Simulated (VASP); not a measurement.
VASP ran on this input.

### KPOINTS
```
Automatic mesh
0
Gamma
5 5 4
0 0 0
```

### POSCAR
```
Se
1
    2.1850000000    -3.7845310000     0.0000000000
    2.1850000000     3.7845310000     0.0000000000
    0.0000000000     0.0000000000     4.9500000000
Se
3
Direct
  0.0000000000   0.2250000000   0.6666670000
  0.7750000000   0.7750000000   0.0000000000
  0.2250000000   0.0000000000   0.3333330000
```

**INCAR**
```
SYSTEM = Se
PREC = Accurate
ENCUT = 400
EDIFF = 1E-6
NELM = 100
ALGO = Normal
LREAL = .FALSE.
LASPH = .TRUE.
ISMEAR = 0
SIGMA = 0.05
GGA = PE
LMAXMIX = 4
LWAVE = .FALSE.
LCHARG = .FALSE.
ISIF = 2
LSORBIT = .TRUE.
MAGMOM = 0 0 0 0 0 0 0 0 0
GGA_COMPAT = .FALSE.
```

POTCAR, in this order: Se (PBE.64 set). Program: vasp_std.

Output

standard output:
```
 POSCAR found type information on POSCAR Se
 POSCAR found :  1 types and       3 ions
 Reading from existing POTCAR

 -----------------------------------------------------------------------------
|                                                                             |
|     EEEEEEE  RRRRRR   RRRRRR   OOOOOOO  RRRRRR      ###     ###     ###     |
|     E        R     R  R     R  O     O  R     R     ###     ###     ###     |
|     E        R     R  R     R  O     O  R     R     ###     ###     ###     |
|     EEEEE    RRRRRR   RRRRRR   O     O  RRRRRR       #       #       #      |
|     E        R   R    R   R    O     O  R   R                               |
|     E        R    R   R    R   O     O  R    R      ###     ###     ###     |
|     EEEEEEE  R     R  R     R  OOOOOOO  R     R     ###     ###     ###     |
|                                                                             |
|     ERROR: Noncollinear calculations require that VASP is compiled          |
|     without the flag -DNGXhalf and-DNGZhalf.                                |
|     You probably tried to run a noncollinear calculation                    |
|     (LNONCOLLINEAR=T) with the executable vasp_std. Use vasp_ncl            |
|     instead!                                                                |
|                                                                             |
|       ---->  I REFUSE TO CONTINUE WITH THIS SICK JOB ... BYE!!! <----       |
|                                                                             |
 -----------------------------------------------------------------------------
```

**Question.** Read input and log: which fault does this run have?
A) a hybrid functional was run with ALGO = VeryFast
B) the mesh has unequal divisions along equivalent axes and breaks the lattice's symmetry
C) LSORBIT needs the non-collinear program vasp_ncl
D) EDIFFG is positive, so the stop tests the energy change and not the forces

**Answer.** C, LSORBIT needs the non-collinear program vasp_ncl. VASP stops with an error: ERROR: Noncollinear calculations require that VASP is compiled without the flag -DNGXhalf and-DNGZhalf. You probably tried to run a noncollinear calculation (LNONCOLLINEAR=T) with the executable vasp_std. Use vasp_ncl instead! ----> I REFUSE TO CONTINUE WITH THIS SICK JOB ... BYE!!! <----

To mend it, run vasp_ncl.

The mended run (PBE GGA with spin-orbit coupling, plane waves, VASP's PBE PAW potentials (set 64)) converges, and its OSZICAR ends with
```
   1 F= -.10532824E+02 E0= -.10532824E+02  d E =-.169169E-14  mag=     0.0000     0.0000    -0.0000
```

The compound is Se in the trig structure. The cell was not relaxed at this level.
